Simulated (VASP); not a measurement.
A run of VASP 6.6.1 is set up as follows.

INCAR

```
  ALGO = Fast
  EDIFF = 1E-6
  ENCUT = 520
  GGA = PE
  ISIF = 2
  ISMEAR = -1
  LASPH = True
  LCHARG = False
  LREAL = False
  LWAVE = False
  NBANDS = 42
  NELM = 100
  PREC = Accurate
  SIGMA = 0.05
```

Contents of KPOINTS:

```
k-points
0
Gamma
  5 5 2
```

POSCAR

```
YBeO3
1.0
    1.7122600000      3.1260400000     -0.0095230000
   -1.7691130000      3.1588640000      0.0059710000
   -0.0442930000     -0.0058640000     10.3232900000
Y Be O
2 2 6
Direct
    0.0406975836      0.9633940914      0.9933811931
    0.9794012275      0.0126975938      0.5181420865
    0.4013107287      0.1911182112      0.2600319777
    0.6185546200      0.5435813509      0.7353419086
    0.8755129940      1.1486026950      0.2614841977
    0.9837639746      1.0641072937      0.7443310805
    0.3104616819      0.3407918837      0.0939373648
    0.6707104270      0.7257054400      0.6058001847
    0.3474051528      0.3450498939      0.3913867620
    0.7223622600      0.6412574604      0.8878625039
```

Potentials or basis: VASP PAW PBE potentials, release 64 (Y_sv, Be, O).

The run is started by

```bash
$ cat potpaw_PBE.64/Y_sv/POTCAR potpaw_PBE.64/Be/POTCAR potpaw_PBE.64/O/POTCAR > POTCAR
$ mpirun -np 1 vasp_std > vasp.out
```

Estimate the band gap on the k mesh.

none (metal or under the smearing width).

What does it give for the pressure?

5.8 GPa.

What does it give for the largest force?

4.123 eV/Å.

Stress tensor (GPa, compression positive):
```
 8.16 -1.58  0.67
-1.58  6.65 -0.19
 0.67 -0.19  2.61
```

Caveat: the k mesh is coarse (spacing up to 0.42 Å⁻¹), so the values aren't converged; forces of over 1 eV/Å show positions far from the minimum, so gaps and moduli don't describe the material at rest.

The PBE single point behind this (10 atoms in its input) took 3.1 min (wall time) on one MPI rank of Intel Xeon Platinum 8488C (Sapphire Rapids). The host was shared with other jobs.
